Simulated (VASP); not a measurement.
# CrSeS in VASP: single point with PBE

Aim: the single point of CrSeS with PBE.

Everything below comes from runs of VASP 6.6.1. Logs are shortened: lines on timing, memory, paths and dates and some standing lists are left out, and cuts for length are marked.

## (1) The cell of the first run

The cell holds a slab with vacuum, 3 atoms: a = 3.125 Å, b = 3.125 Å, c = 19.148 Å, α = 90.00°, β = 90.00°, γ = 120.00°.

## (2) Single point, PBE, collinear spin, ferromagnetic start

The input, INCAR:

```
SYSTEM = CrSeS
ALGO = Normal
EDIFF = 1E-6
ENCUT = 520
GGA = PE
ISIF = 2
ISMEAR = -1
ISPIN = 2
LASPH = .TRUE.
LCHARG = .FALSE.
LMAXMIX = 4
LORBIT = 11
LREAL = .FALSE.
LWAVE = .FALSE.
MAGMOM = 0 3 0
NBANDS = 23
NELM = 150
PREC = Accurate
SIGMA = 0.05
```

The input, KPOINTS:

```
k-points
0
G
  12 12 1
  0 0 0
```

The input, POSCAR:

```
CrSeS
1.0
    3.1250000000      0.0000000000      0.0000000000
   -1.5625000000      2.7063293868      0.0000000000
    0.0000000000      0.0000000000     19.1484613491
Se Cr S
1 1 1
Direct
    0.6666666667      0.3333333333      0.4174258802
    0.0000000000      0.0000000000      0.5081536424
    0.3333333333      0.6666666667      0.5803818440
```

Potentials or basis: VASP PAW PBE potentials, release 64 (Se, Cr_pv, S).

Launch:

```bash
$ cat potpaw_PBE.64/Se/POTCAR potpaw_PBE.64/Cr_pv/POTCAR potpaw_PBE.64/S/POTCAR > POTCAR
$ mpirun -np 1 vasp_std > vasp.out
```

OUTCAR:

```text
SYSTEM = CrSeS
   EDIFF = 1E-6
   ENCUT = 520
   GGA = PE
   ISIF = 2
   ISMEAR = -1
   ISPIN = 2
   LASPH = .TRUE.
   LORBIT = 11
   LREAL = .FALSE.
   NELM = 150
   PREC = Accurate

 ion  position               nearest neighbor table
   1  0.667  0.333  0.417-   2 2.50   2 2.50   2 2.50
   2  0.000  0.000  0.508-   3 2.27   3 2.27   3 2.27   1 2.50   1 2.50   1 2.50
   3  0.333  0.667  0.580-   2 2.27   2 2.27   2 2.27

  LATTYP: Found a hexagonal cell.
 ALAT       =     3.1250000000
 C/A-ratio  =     6.1275076317

  Lattice vectors:

 A1 = (   3.1250000000,   0.0000000000,   0.0000000000)
 A2 = (  -1.5625000000,   2.7063293868,   0.0000000000)
 A3 = (   0.0000000000,   0.0000000000,  19.1484613491)

Analysis of symmetry for initial positions (statically):
=====================================================================
 Subroutine PRICEL returns:
 Original cell was already a primitive cell.

 Routine SETGRP: Setting up the symmetry group for a
 hexagonal supercell.

 Subroutine GETGRP returns: Found  6 space group operations
 (whereof  6 operations were pure point group operations)
 out of a pool of 24 trial point group operations.

The static configuration has the point symmetry C_3v.

Analysis of symmetry for dynamics (positions and initial velocities):
=====================================================================
 Subroutine PRICEL returns:
 Original cell was already a primitive cell.

 Routine SETGRP: Setting up the symmetry group for a
 hexagonal supercell.

 Subroutine GETGRP returns: Found  6 space group operations
 (whereof  6 operations were pure point group operations)
 out of a pool of 24 trial point group operations.

The dynamic configuration has the point symmetry C_3v.

Analysis of structural, dynamic, and magnetic symmetry:
=====================================================================
 Subroutine PRICEL returns:
 Original cell was already a primitive cell.

 Routine SETGRP: Setting up the symmetry group for a
 hexagonal supercell.

 Subroutine GETGRP returns: Found  6 space group operations
 (whereof  6 operations were pure point group operations)
 out of a pool of 24 trial point group operations.

The overall configuration has the point symmetry C_3v.

 Subroutine INISYM returns: Found  6 space group operations
 (whereof  6 operations are pure point group operations),
 and found     1 'primitive' translations

----------------------------------------------------------------------------------------

                                     Primitive cell

  volume of cell :     161.9439

  direct lattice vectors                    reciprocal lattice vectors
     3.125000000  0.000000000  0.000000000     0.320000000  0.184752086  0.000000000
    -1.562500000  2.706329387  0.000000000     0.000000000  0.369504172  0.000000000
     0.000000000  0.000000000 19.148461349     0.000000000  0.000000000  0.052223517

  length of vectors
     3.125000000  3.125000000 19.148461349     0.369504172  0.369504172  0.052223517

  position of ions in fractional coordinates (direct lattice)
     0.666666667  0.333333333  0.417425880
     0.000000000  0.000000000  0.508153642
     0.333333333  0.666666667  0.580381844

  ion indices of the primitive-cell ions
   primitive index   ion index
                 1           1
                 2           2
                 3           3

----------------------------------------------------------------------------------------

 KPOINTS: k-points

Automatic generation of k-mesh.
 Grid dimensions read from file:
 generate k-points for:   12   12    1

 Generating k-lattice:

  Cartesian coordinates                     Fractional coordinates (reciprocal lattice)
     0.026666667  0.015396007  0.000000000     0.083333333  0.000000000  0.000000000
     0.000000000  0.030792014  0.000000000     0.000000000  0.083333333  0.000000000
     0.000000000  0.000000000  0.052223517     0.000000000  0.000000000  1.000000000

  Length of vectors
     0.030792014  0.030792014  0.052223517

  Shift w.r.t. Gamma in fractional coordinates (k-lattice)
     0.000000000  0.000000000  0.000000000

 Subroutine IBZKPT returns following result:
 ===========================================

 Found     19 irreducible k-points:

 Following reciprocal coordinates:
            Coordinates               Weight
  0.000000  0.000000  0.000000      1.000000
  0.083333  0.000000  0.000000      6.000000
  0.166667  0.000000  0.000000      6.000000
  0.250000  0.000000  0.000000      6.000000
  0.333333  0.000000  0.000000      6.000000
  0.416667  0.000000  0.000000      6.000000
[... 11 lines left out ...]
  0.333333  0.250000  0.000000     12.000000
  0.333333  0.333333  0.000000      2.000000
   k-points           NKPTS =     19   k-points in BZ     NKDIM =     19   number of bands    NBANDS=     23
   number of dos      NEDOS =    301   number of ions     NIONS =      3
   total plane-waves  NPLWV =  82944
   dimension x,y,z NGX =    24 NGY =   24 NGZ =  144
   dimension x,y,z NGXF=    48 NGYF=   48 NGZF=  288
   ions per type =               1   1   1
   NGX,Y,Z   is equivalent  to a cutoff of  12.77, 12.77, 12.50 a.u.
   NGXF,Y,Z  is equivalent  to a cutoff of  25.54, 25.54, 25.00 a.u.
 SYSTEM =  CrSeS
   PREC   = accura    normal or accurate (medium, high low for compatibility)
   ISTART =      0    job   : 0-new  1-cont  2-samecut
   ICHARG =      2    charge: 1-file 2-atom 10-const
   ISPIN  =      2    spin polarized calculation?
   LNONCOLLINEAR =      F non collinear calculations
   LSORBIT =      F    spin-orbit coupling
   LASPH  =      T    aspherical Exc in radial PAW
   ENCUT  =  520.0 eV  38.22 Ry    6.18 a.u.   5.81  5.81 35.60*2*pi/ulx,y,z
   NELM   =    150;   NELMIN=  2; NELMDL= -5     # of ELM steps
   EDIFF  = 0.1E-05   stopping-criterion for ELM
   LREAL  =      F    real-space projection
   EDIFFG = 0.1E-04   stopping-criterion for IOM
   NSW    =      0    number of steps for IOM
   IBRION =     -1    ionic relax: 0-MD 1-quasi-New 2-CG
   NFREE  =      0    steps in history (QN), initial steepest desc. (CG)
   ISIF   =      2    stress and relaxation
   ISYM   =      2    0-nonsym 1-usesym 2-fastsym
   POTIM  = 0.5000    time-step for ionic-motion
   TEBEG  =    0.0;   TEEND  =   0.0 temperature during run
   PSTRESS=    0.0 pullay stress
   NELECT =      24.0000    total number of electrons
   NUPDOWN=      -1.0000    fix difference up-down
   EMIN   =  10.00;   EMAX   =-10.00  energy-range for DOS
   EFERMI =   0.00;   METHOD = LEGACY
   ISMEAR =    -1;   SIGMA  =   0.05  broadening in eV -4-tet -1-fermi 0-gaus
   EFERMI_NEDOS =   21; number of points for ismear=-14 and -15
   IALGO  =     38    algorithm
   IMIX   =      4    mixing-type and parameters
     AMIX     =   0.40;   BMIX     =  1.00
     AMIX_MAG =   1.60;   BMIX_MAG =  1.00
  volume/ion in A,a.u.               =      53.98       364.28
  Fermi-wavevector in a.u.,A,eV,Ry     =   0.866344  1.637153 10.211880  0.750552
  Thomas-Fermi vector in A             =   1.984719
   LORBIT       =     11    0 simple, 1 ext, 2 COOP (PROOUT), +10 PAW based schemes
   GGA     = PE    functional components
   LHFCALC =     F    Hartree Fock is set to
   AEXX    =    0.0000 exact exchange contribution
   IVDW    =     0    specifies the selected vdW correction
   LEPSILON=     F    determine dielectric tensor
   LRPA    =     F    only Hartree local field effects (RPA)
 spin polarized calculation
  energy-cutoff  :      520.00
  volume of cell :      161.94
 maximum number of plane-waves:      4389
 NGX is ok and might be reduce to    24
   NGX = 11   NGY = 11   NGZ = 71

 number of electron      23.9999985 magnetization       2.1368568

 Free energy of the ion-electron system (eV)
  ---------------------------------------------------
  ext. energy  EPLUGINS =         0.00000000
  ---------------------------------------------------
  free energy    TOTEN  =       -18.40477298 eV

  energy without entropy =      -18.37733775  energy(sigma->0) =      -18.39105537

 E-fermi :  -1.4377     XC(G=0):  -4.0157

 val. band max:       -1.4405161595   @ k =   0.4167   0.0000   0.0000
 cond. band min:      -1.4166969031   @ k =   0.1667   0.0000   0.0000
 fundamental gap:      0.0238192563
 Fermi energy:        -1.4376883555

 spin component 1

 k-point     1 :       0.0000    0.0000    0.0000
  band No.  band energies     occupation
      1     -45.5090      1.00000
      2     -45.4551      1.00000
      3     -45.4551      1.00000
      4     -16.3818      1.00000
      5     -15.2906      1.00000
      6      -7.3886      1.00000
[... 15 lines left out ...]
     22       6.0208      0.00000
     23       6.2023      0.00000
[... 444 lines left out ...]
  band No.  band energies     occupation
      1     -45.5241      1.00000
      2     -45.5206      1.00000
      3     -45.4903      1.00000
      4     -13.6619      1.00000
      5     -13.5460      1.00000
      6      -6.7347      1.00000
[... 15 lines left out ...]
     22       8.9889      0.00000
     23       9.2756      0.00000
 Fermi energy:        -1.4376883555

 spin component 2

 k-point     1 :       0.0000    0.0000    0.0000
  band No.  band energies     occupation
      1     -43.3758      1.00000
      2     -43.1679      1.00000
      3     -43.1679      1.00000
      4     -16.4050      1.00000
      5     -15.3415      1.00000
      6      -7.0247      1.00000
[... 15 lines left out ...]
     22       6.3897      0.00000
     23       7.6526      0.00000
[... 445 lines left out ...]
      1     -43.3534      1.00000
      2     -43.2452      1.00000
      3     -43.2407      1.00000
      4     -13.6981      1.00000
      5     -13.6350      1.00000
      6      -6.4535      1.00000
[... 15 lines left out ...]
     22       9.1262      0.00000
     23       9.3592      0.00000

------------------------ aborting loop because EDIFF is reached ----------------------------------------

  FORCE on cell =-STRESS in cart. coord.  units (eV):
  Direction    XX          YY          ZZ          XY          YZ          ZX
  --------------------------------------------------------------------------------------
  -------------------------------------------------------------------------------------
  Total        3.2600034      3.2600034      0.0355470      0.0000000     -0.0000000      0.0000000
  in kB       32.2525514     32.2525514      0.3516806      0.0000000     -0.0000000      0.0000000
  external PRESSURE =      21.6189278 kB  Pullay stress =       0.0000000 kB

 VOLUME and BASIS-vectors are now :
 -----------------------------------------------------------------------------
  energy-cutoff  :      520.00
  volume of cell :      161.94
      direct lattice vectors                 reciprocal lattice vectors
     3.125000000  0.000000000  0.000000000     0.320000000  0.184752086  0.000000000
    -1.562500000  2.706329387  0.000000000     0.000000000  0.369504172  0.000000000
     0.000000000  0.000000000 19.148461349     0.000000000  0.000000000  0.052223517

 POSITION                                       TOTAL-FORCE (eV/Angst)
 -----------------------------------------------------------------------------------
      1.56250      0.90211      7.99306         0.000000      0.000000     -0.020470
      0.00000      0.00000      9.73036        -0.000000     -0.000000      0.010256
     -0.00000      1.80422     11.11342        -0.000000      0.000000      0.010214
 -----------------------------------------------------------------------------------
    total drift:                               -0.000000     -0.000000     -0.000464

  FREE ENERGIE OF THE ION-ELECTRON SYSTEM (eV)
  ---------------------------------------------------
  free  energy   TOTEN  =       -18.4047729846 eV

  energy  without entropy=      -18.3773377458  energy(sigma->0) =      -18.39105537

 total charge

# of ion       s       p       d       tot
------------------------------------------
    1        1.494   2.269   0.052   3.815
    2        0.313   6.340   4.219  10.872
    3        1.364   2.358   0.000   3.721
--------------------------------------------------
tot          3.170  10.966   4.271  18.408

 magnetization (x)

# of ion       s       p       d       tot
------------------------------------------
    1       -0.002  -0.094   0.002  -0.093
    2        0.023   0.019   2.157   2.199
    3       -0.004  -0.071   0.000  -0.075
--------------------------------------------------
tot          0.017  -0.145   2.159   2.031
```

Run time: 2 min. Hardware: 1 thread of Intel Xeon 6975P-C (Granite Rapids), shared host; peak memory 0.39 GiB.

Results:

```
Free energy                                           : -18.4048 eV
Largest force                                         : 0.020 eV/Å
Net moment                                            : 2.14 μB per cell
Site moments                                          : Se -0.09; Cr +2.20; S -0.07 μB
Valence electrons inside the program's atomic spheres : Se 3.81; Cr 10.87; S 3.72
```

Forces on the atoms (eV/Å):
```
Se   0.000  0.000 -0.020
Cr   0.000  0.000  0.010
S    0.000  0.000  0.010
```

Caveat: only a ferromagnetic start was run, and an antiferromagnetic order may lie lower in energy.
